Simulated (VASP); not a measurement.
Input of a VASP 6.6.1 run:

The input INCAR:

```
PREC     = Accurate       # precision mode
ENCUT    = 520            # plane-wave cutoff, eV
EDIFF    = 1E-6           # SCF threshold, eV
ISMEAR   = 0              # smearing method
SIGMA    = 0.1            # smearing width, eV
LREAL    = F              # projectors in reciprocal space
LASPH    = T              # aspherical terms in the spheres
NELM     = 60             # most SCF steps
ALGO     = Normal         # electronic algorithm
ISIF     = 2              # what is computed and relaxed
LWAVE    = F              # write WAVECAR
LCHARG   = T              # write CHGCAR
GGA      = PE             # functional
LELF     = T              # ELF
LVHAR    = T            
NBANDS   = 10             # bands
```

Contents of KPOINTS:

```
regular mesh
0
Gamma
  18 18 18
```

The input POSCAR:

```
Li2H
1.0
    1.4049270659      0.8111350197      5.1137827000
   -1.4049270659      0.8111350197      5.1137827000
    0.0000000000     -1.6222700394      5.1137827000
Li H
2 1
Direct
    0.0815287000      0.0815287000      0.0815287000
    0.9184880000      0.9184880000      0.9184880000
    0.6669520000      0.6669520000      0.6669520000
```

Potentials or basis: VASP PAW PBE potentials, release 64 (Li_sv, H).

The run is started by

```bash
$ cat potpaw_PBE.64/Li_sv/POTCAR potpaw_PBE.64/H/POTCAR > POTCAR
$ mpirun -np 1 vasp_std > vasp.out
```

Problem. Estimate the band gap on the k mesh.

Solution. None (metal or under the smearing width).

Forces in eV/Å, atoms in the order of the input:
```
Li   0.000  0.000 -0.002
Li   0.000  0.000  0.002
H    0.000  0.000  0.000
```

Cost: the PBE single point behind this (3 atoms in its input) took 3.3 min (wall time) on one MPI rank of Intel Xeon 6975P-C (Granite Rapids). The host was shared with other jobs.
